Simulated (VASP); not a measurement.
Here is the system:

```yaml
crystal:
  lattice:
    - [3.96385, 0.00000, 0.00000]
    - [-1.98192, 3.43279, 0.00000]
    - [0.00000, 0.00000, 5.52463]
  atoms:
    - { symbol: Mo, position: [0.00000, 0.00000, 0.00000] }
    - { symbol: Mo, position: [0.00000, 0.00000, 0.50000] }
    - { symbol: C, position: [0.33333, 0.66667, 0.25000] }
    - { symbol: C, position: [0.66667, 0.33333, 0.75000] }
```

Level of theory: PBE GGA + U (Dudarev), VASP's PBE PAW potentials (set 64) (plane waves; VASP). Settings: 520 eV cut-off, 6×6×4 Γ-centred mesh, Gaussian smearing of 0.050 eV, potentials Mo_sv C, U − J: Mo 1.00 eV.

Question: Estimate the energy per atom (σ→0), pressure, band gap (on the k-mesh) with the smallest direct gap where there is one.

Answer: 
```json
{
 "band gap (on the k-mesh)": "none (metal, semimetal or under 0.01 eV)",
 "energy per atom (σ→0)": "-7.081 eV/atom",
 "pressure": "-44.54 GPa"
}
```

Total energies compare only between runs with the same potentials, cut-off and functional.

The structure was generated: MoC was put into the NiAs type (P6_3/mmc), which need not be its known phase. The cell was not relaxed at this level. The k-mesh is coarse (spacing up to 0.31 per Å, 2π included), so the numbers may not be converged in it. The run is one of a series of settings (LDAU = .TRUE., LDAUJ = 0 0, LDAUL = 2 -1, LDAUTYPE = 2, LDAUU = 1.0 0 against the base run), some of them coarse on purpose.
